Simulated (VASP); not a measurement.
AlRh: relaxation of the atoms with PBEsol

The system is AlRh, a slab with vacuum.

```
CELL_PARAMETERS angstrom
2.97171 0.00000 0.00000
0.00000 4.20263 0.00000
0.00000 0.00000 28.30394
ATOMIC_POSITIONS crystal
Rh 0.00000 0.00000 0.38864
Rh 0.00000 0.50000 0.46288
Rh 0.00000 0.00000 0.53712
Rh 0.00000 0.50000 0.61136
Al 0.50000 0.50000 0.38864
Al 0.50000 0.00000 0.46288
Al 0.50000 0.50000 0.53712
Al 0.50000 0.00000 0.61136
```

The cell was built by a generator and needn't be a form met in nature.

```yaml
Program: VASP 6.6.1
Task: relaxation of the atoms
Functional: PBEsol
Potentials_or_basis: VASP PAW PBE potentials, release 64 (Rh_pv, Al)
Cutoff: 520 eV
k_mesh: 13 × 9 × 1
Occupations: methfessel-paxton, width 0.1 eV
Spin: no spin polarisation
Dipole_correction: yes
Further_INCAR_settings: ALGO = Fast; EDIFF = 1e-06; IBRION = 2; EDIFFG = -0.01; NSW = 90
```

```
Energy gained by relaxing    : 15.1 meV/atom
Ionic steps                  : 10
Largest force after relaxing : 0.004 eV/Å
Band gap on the k mesh       : none (metal or under the smearing width)
```

Forces in eV/Å, atoms in the order of the input:
```
Rh   0.000  0.000  0.004
Rh   0.000  0.000 -0.001
Rh   0.000  0.000  0.001
Rh   0.000  0.000 -0.004
Al   0.000  0.000  0.001
Al   0.000  0.000 -0.004
Al   0.000  0.000  0.004
Al   0.000  0.000 -0.001
```

Step by step:
```tsv
step	energy change (eV)	largest force (eV/Å)	pressure (GPa)
1	0.0000	0.8615	-1.87
2	-0.0984	0.3597	-1.72
3	-0.1143	0.1779	-1.60
4	-0.1144	0.1937	-1.58
5	-0.1184	0.0799	-1.59
6	-0.1187	0.0715	-1.59
7	-0.1198	0.0453	-1.56
8	-0.1207	0.0128	-1.50
9	-0.1207	0.0132	-1.50
10	-0.1207	0.0038	-1.51
```

Final structure:
```cif
data_structure
_symmetry_space_group_name_H-M 'P 1'
_symmetry_Int_Tables_number 1
_cell_length_a 2.9717
_cell_length_b 4.2026
_cell_length_c 28.3039
_cell_angle_alpha 90.000
_cell_angle_beta 90.000
_cell_angle_gamma 90.000
_cell_volume 353.49
loop_
_atom_site_label
_atom_site_type_symbol
_atom_site_fract_x
_atom_site_fract_y
_atom_site_fract_z
_atom_site_occupancy
Rh1 Rh 0.00000 0.00000 0.39162 1
Rh2 Rh 0.00000 0.50000 0.46407 1
Rh3 Rh 0.00000 0.00000 0.53593 1
Rh4 Rh 0.00000 0.50000 0.60838 1
Al1 Al 0.50000 0.50000 0.38691 1
Al2 Al 0.50000 0.00000 0.46232 1
Al3 Al 0.50000 0.50000 0.53768 1
Al4 Al 0.50000 0.00000 0.61309 1
```

Levels at points of the mesh, in eV from the Fermi level:
```tsv
k point	band 32	band 33	band 34	band 35	band 36	band 37	band 38	band 39	band 40	band 41
(0.00, 0.00, 0.00)	-1.22	-1.12	-1.04	-0.92	-0.90	-0.79	-0.41	1.59	3.33	4.30
```

It took 14 min on 2 MPI ranks on Intel(R) Xeon(R) 6975P-C (Granite Rapids), on a shared host, peak memory 0.7 GiB a rank.

Caveat: the PAW data sets were made with another functional, which shifts forces and pressure a little.
